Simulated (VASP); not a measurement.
OSZICAR of a VASP run on CsPbBr3 (cubic perovskite):

OSZICAR:
```
...
RMM:  16    -0.168214110962E+03    0.14206E-05    0.14407E-03   841   0.668E-03
RMM:  17    -0.168214114615E+03   -0.36523E-05    0.83706E-04   857   0.665E-03
 Linear response to external field (no local field effect), progress :
  Direction:   1
       N       E                     dE             d eps       ncg     rms          rms(c)
RMM:   1    -0.431248572952E+01   -0.43125E+01   -0.25179E+01   908   0.603E+00
RMM:   2    -0.446486675794E+01   -0.15238E+00   -0.16295E-01   853   0.140E+00
RMM:   3    -0.446997848353E+01   -0.51117E-02   -0.64225E-03   870   0.387E-01
RMM:   4    -0.447143178143E+01   -0.14533E-02   -0.20661E-03   885   0.119E-01
RMM:   5    -0.447158974369E+01   -0.15796E-03   -0.10226E-03   899   0.447E-02
RMM:   6    -0.447160298878E+01   -0.13245E-04   -0.33980E-05   893   0.171E-02
RMM:   7    -0.447160388644E+01   -0.89766E-06   -0.57734E-06   848   0.697E-03
RMM:   8    -0.447160397956E+01   -0.93124E-07   -0.79318E-06   798   0.318E-03
RMM:   9    -0.447160398844E+01   -0.88795E-08    0.33033E-06   684   0.167E-03
RMM:  10    -0.447160399461E+01   -0.61742E-08    0.13505E-06   596   0.110E-03
RMM:  11    -0.447160400118E+01   -0.65603E-08    0.36143E-07   545   0.790E-04
RMM:  12    -0.447160400220E+01   -0.10253E-08    0.24076E-07   528   0.658E-04
RMM:  13    -0.447160400023E+01    0.19664E-08    0.51532E-07   526   0.606E-04
RMM:  14    -0.447160399931E+01    0.92116E-09   -0.29508E-07   512   0.579E-04
RMM:  15    -0.447160399798E+01    0.13283E-08   -0.15913E-06   511   0.566E-04
RMM:  16    -0.447160399925E+01   -0.12672E-08   -0.51455E-07   501   0.561E-04
 Linear response to external field (no local field effect), progress :
  Direction:   2
       N       E                     dE             d eps       ncg     rms          rms(c)
RMM:   1    -0.239590534423E+01   -0.23959E+01   -0.12090E+01   915   0.539E+00
RMM:   2    -0.250655274546E+01   -0.11065E+00   -0.10383E-01   855   0.128E+00
RMM:   3    -0.251077690640E+01   -0.42242E-02   -0.60897E-03   887   0.404E-01
RMM:   4    -0.251224192412E+01   -0.14650E-02   -0.19930E-03   865   0.112E-01
RMM:   5    -0.251238788715E+01   -0.14596E-03   -0.98916E-04   917   0.442E-02
RMM:   6    -0.251240000522E+01   -0.12118E-04   -0.29719E-05   890   0.173E-02
RMM:   7    -0.251240088734E+01   -0.88212E-06   -0.47203E-06   875   0.676E-03
RMM:   8    -0.251240098315E+01   -0.95806E-07    0.95881E-06   782   0.290E-03
RMM:   9    -0.251240099327E+01   -0.10129E-07    0.93887E-06   703   0.166E-03
RMM:  10    -0.251240099182E+01    0.14559E-08    0.13541E-07   626   0.111E-03
RMM:  11    -0.251240099516E+01   -0.33440E-08   -0.11924E-06   554   0.796E-04
RMM:  12    -0.251240099589E+01   -0.72659E-09   -0.14950E-06   538   0.676E-04
RMM:  13    -0.251240099374E+01    0.21502E-08   -0.15328E-06   530   0.609E-04
RMM:  14    -0.251240099473E+01   -0.99534E-09   -0.23253E-06   517   0.566E-04
RMM:  15    -0.251240099367E+01    0.10673E-08   -0.17045E-06   501   0.557E-04
RMM:  16    -0.251240099596E+01   -0.22970E-08   -0.16282E-06   497   0.554E-04
 Linear response to external field (no local field effect), progress :
  Direction:   3
       N       E                     dE             d eps       ncg     rms          rms(c)
RMM:   1    -0.126729950264E+01   -0.12673E+01   -0.43526E+00   918   0.476E+00
RMM:   2    -0.130832657203E+01   -0.41027E-01   -0.58317E-02   852   0.111E+00
RMM:   3    -0.130918323305E+01   -0.85666E-03   -0.37383E-03   869   0.302E-01
RMM:   4    -0.130926550046E+01   -0.82267E-04   -0.43770E-04   856   0.105E-01
RMM:   5    -0.130928524285E+01   -0.19742E-04   -0.12980E-04   903   0.436E-02
RMM:   6    -0.130928824418E+01   -0.30013E-05   -0.38898E-05   878   0.215E-02
RMM:   7    -0.130928960743E+01   -0.13633E-05   -0.24733E-05   851   0.104E-02
RMM:   8    -0.130929007362E+01   -0.46618E-06   -0.26450E-06   769   0.589E-03
RMM:   9    -0.130929010594E+01   -0.32317E-07    0.45647E-06   675   0.209E-03
RMM:  10    -0.130929011346E+01   -0.75265E-08   -0.19706E-06   582   0.113E-03
RMM:  11    -0.130929011375E+01   -0.28630E-09   -0.11851E-06   532   0.731E-04
RMM:  12    -0.130929011357E+01    0.17442E-09   -0.18230E-06   513   0.606E-04
RMM:  13    -0.130929011504E+01   -0.14645E-08   -0.33742E-06   496   0.550E-04
RMM:  14    -0.130929011787E+01   -0.28336E-08   -0.23821E-06   493   0.535E-04
RMM:  15    -0.130929011537E+01    0.25037E-08   -0.28200E-06   483   0.518E-04
RMM:  16    -0.130929011711E+01   -0.17396E-08   -0.15543E-06   466   0.512E-04
 Linear response to external field, progress :
  Direction:   1
       N       E                     dE             d eps       ncg     rms          rms(c)
RMM:   1    -0.265808874887E+01   -0.26581E+01   -0.13869E+01  1636   0.540E+00
RMM:   2    -0.275990865198E+01   -0.10182E+00   -0.10867E-01  1531   0.126E+00    0.297E+00
RMM:   3    -0.261643060291E+01    0.14348E+00   -0.25940E-01  1367   0.233E+00    0.155E+00
RMM:   4    -0.270807877564E+01   -0.91648E-01   -0.29829E-01  1505   0.234E+00    0.371E-01
RMM:   5    -0.276105738334E+01   -0.52979E-01   -0.11653E-02  1589   0.638E-01    0.944E-02
RMM:   6    -0.277758961021E+01   -0.16532E-01   -0.12734E-03  1581   0.207E-01    0.370E-02
RMM:   7    -0.277953491662E+01   -0.19453E-02   -0.24536E-04  1595   0.760E-02    0.703E-03
RMM:   8    -0.278045742849E+01   -0.92251E-03   -0.55157E-05  1612   0.334E-02    0.466E-03
RMM:   9    -0.278056942986E+01   -0.11200E-03   -0.92744E-06  1607   0.125E-02    0.122E-03
RMM:  10    -0.278059503888E+01   -0.25609E-04   -0.22910E-06  1535   0.493E-03    0.842E-04
RMM:  11    -0.278060513672E+01   -0.10098E-04    0.69664E-06  1651   0.258E-03    0.198E-04
RMM:  12    -0.278060522966E+01   -0.92941E-07    0.36349E-07  1592   0.117E-03    0.853E-05
RMM:  13    -0.278060423978E+01    0.98988E-06    0.47533E-07  1419   0.727E-04    0.179E-05
RMM:  14    -0.278060309066E+01    0.11491E-05   -0.30671E-07  1201   0.559E-04    0.613E-06
 Linear response to external field, progress :
  Direction:   2
       N       E                     dE             d eps       ncg     rms          rms(c)
RMM:   1    -0.265835916580E+01   -0.26584E+01   -0.13872E+01  1633   0.540E+00
RMM:   2    -0.275991143822E+01   -0.10155E+00   -0.10865E-01  1530   0.126E+00    0.297E+00
RMM:   3    -0.261661774120E+01    0.14329E+00   -0.26056E-01  1366   0.233E+00    0.155E+00
RMM:   4    -0.270778270539E+01   -0.91165E-01   -0.29419E-01  1500   0.233E+00    0.370E-01
RMM:   5    -0.276170683155E+01   -0.53924E-01   -0.11810E-02  1588   0.639E-01    0.921E-02
RMM:   6    -0.277762296489E+01   -0.15916E-01   -0.12752E-03  1577   0.205E-01    0.369E-02
RMM:   7    -0.277948297803E+01   -0.18600E-02   -0.22987E-04  1594   0.741E-02    0.743E-03
RMM:   8    -0.278043758014E+01   -0.95460E-03   -0.52906E-05  1618   0.317E-02    0.400E-03
RMM:   9    -0.278055239776E+01   -0.11482E-03    0.59828E-06  1601   0.127E-02    0.108E-03
RMM:  10    -0.278060516972E+01   -0.52772E-04    0.77650E-06  1546   0.507E-03    0.888E-04
RMM:  11    -0.278060480615E+01    0.36356E-06    0.19030E-06  1606   0.252E-03    0.183E-04
RMM:  12    -0.278060783442E+01   -0.30283E-05   -0.95999E-06  1613   0.121E-03    0.983E-05
RMM:  13    -0.278060673651E+01    0.10979E-05    0.57169E-07  1455   0.751E-04    0.174E-05
RMM:  14    -0.278060751365E+01   -0.77714E-06   -0.13456E-06  1204   0.551E-04    0.631E-06
 Linear response to external field, progress :
  Direction:   3
       N       E                     dE             d eps       ncg     rms          rms(c)
RMM:   1    -0.265924296742E+01   -0.26592E+01   -0.13881E+01  1635   0.539E+00
RMM:   2    -0.275994393335E+01   -0.10070E+00   -0.10797E-01  1530   0.125E+00    0.297E+00
RMM:   3    -0.261668212483E+01    0.14326E+00   -0.26141E-01  1365   0.233E+00    0.155E+00
RMM:   4    -0.270786489540E+01   -0.91183E-01   -0.29489E-01  1498   0.233E+00    0.370E-01
RMM:   5    -0.276192702277E+01   -0.54062E-01   -0.11808E-02  1584   0.637E-01    0.909E-02
RMM:   6    -0.277759326493E+01   -0.15666E-01   -0.12800E-03  1578   0.204E-01    0.370E-02
RMM:   7    -0.277951665712E+01   -0.19234E-02   -0.22950E-04  1588   0.731E-02    0.715E-03
RMM:   8    -0.278043187950E+01   -0.91522E-03   -0.43502E-05  1610   0.306E-02    0.392E-03
RMM:   9    -0.278053837193E+01   -0.10649E-03   -0.28789E-05  1596   0.126E-02    0.108E-03
RMM:  10    -0.278060688888E+01   -0.68517E-04   -0.70726E-06  1561   0.505E-03    0.881E-04
RMM:  11    -0.278060545347E+01    0.14354E-05   -0.51615E-06  1583   0.248E-03    0.189E-04
RMM:  12    -0.278060732985E+01   -0.18764E-05   -0.21775E-06  1602   0.124E-03    0.839E-05
RMM:  13    -0.278060693780E+01    0.39205E-06   -0.60337E-07  1442   0.746E-04    0.176E-05
RMM:  14    -0.278060725017E+01   -0.31237E-06   -0.97352E-07  1204   0.553E-04    0.552E-06
```

Do the RMM lines in this part of the log tell which ALGO was set?

No. They are steps of the linear-response solver (LEPSILON = .TRUE.), not of the ground-state solver that ALGO chooses. The INCAR had ALGO = Normal.

Is the last energy in the log the crystal's total energy?

No. It belongs to the response to an electric field along direction 3. The ground state was converged before that. The run had EDIFF = 1E-8, NELM = 100 and a 4×4×4 k-mesh (PBE GGA, plane waves, VASP's PBE PAW potentials (set 64)).

The compound is CsPbBr3 in the cubic perovskite structure, the ideal cubic form; the compound distorts at low or room temperature. It was relaxed first, which changed the volume by +7 %.
